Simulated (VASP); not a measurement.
OSZICAR of a VASP run on FeS2 (pyrite):

### OSZICAR
```
       N       E                     dE             d eps       ncg     rms          rms(c)
DAV:   1     0.680189087285E+03    0.68019E+03   -0.29584E+04  1056   0.146E+03
DAV:   2    -0.264779666680E+02   -0.70667E+03   -0.68365E+03  1056   0.410E+02
DAV:   3    -0.141668395529E+03   -0.11519E+03   -0.10871E+03  1576   0.166E+02
DAV:   4    -0.149813613248E+03   -0.81452E+01   -0.80448E+01  1568   0.466E+01
DAV:   5    -0.150013945559E+03   -0.20033E+00   -0.19936E+00  1600   0.841E+00    0.440E+01
DAV:   6    -0.160178074990E+03   -0.10164E+02   -0.34630E+02  1600   0.168E+02    0.586E+01
DAV:   7    -0.124440233755E+03    0.35738E+02   -0.12694E+02  1600   0.152E+02    0.175E+01
DAV:   8    -0.127777181404E+03   -0.33369E+01   -0.32755E+01  1560   0.280E+01    0.104E+01
DAV:   9    -0.127535524162E+03    0.24166E+00   -0.18977E+00  1592   0.128E+01    0.362E+00
DAV:  10    -0.127517194233E+03    0.18330E-01   -0.97324E-01  1664   0.681E+00    0.107E+00
DAV:  11    -0.127582070686E+03   -0.64876E-01   -0.14915E-01  1192   0.259E+00    0.582E-01
DAV:  12    -0.127611952402E+03   -0.29882E-01   -0.49735E-02  1320   0.145E+00    0.319E-01
DAV:  13    -0.127619042104E+03   -0.70897E-02   -0.12731E-02  1160   0.720E-01    0.209E-01
DAV:  14    -0.127617517355E+03    0.15247E-02   -0.60596E-03  1504   0.561E-01    0.537E-02
DAV:  15    -0.127620857085E+03   -0.33397E-02   -0.22176E-03  1184   0.254E-01    0.427E-02
DAV:  16    -0.127620885449E+03   -0.28364E-04   -0.12063E-04  1656   0.681E-02    0.456E-02
DAV:  17    -0.127620883273E+03    0.21762E-05   -0.37416E-06   984   0.104E-02    0.375E-02
DAV:  18    -0.127620937375E+03   -0.54102E-04   -0.12426E-04  1648   0.631E-02    0.277E-02
DAV:  19    -0.127620939395E+03   -0.20205E-05   -0.12350E-05  1368   0.309E-02    0.261E-02
DAV:  20    -0.127620943785E+03   -0.43894E-05   -0.45621E-06  1080   0.137E-02    0.245E-02
DAV:  21    -0.127620939995E+03    0.37899E-05   -0.47752E-06  1040   0.129E-02    0.123E-02
DAV:  22    -0.127620939847E+03    0.14772E-06   -0.13871E-06   672   0.781E-03
   1 F= -.12762094E+03 E0= -.12762094E+03  d E =-.127621E+03
```

Which electronic solver shows in the log?

It is blocked Davidson (ALGO = Normal, or the opening steps of other solvers). The INCAR had ALGO = Normal.

How was spin treated?

Without spin polarisation: there is no mag entry.

Can the final energy be trusted as converged?

The run converged. It stopped with EDIFF = 1E-6, NELM = 100, NSW = 60 and EDIFFG = -0.02 after 1 ionic step (r2SCAN meta-GGA, plane waves, VASP's PBE PAW potentials (set 64)).

The compound is FeS2 in the pyrite structure. It was relaxed first. The start is the result of an earlier pass. The run is not spin-polarised, so no magnetic state was tried.
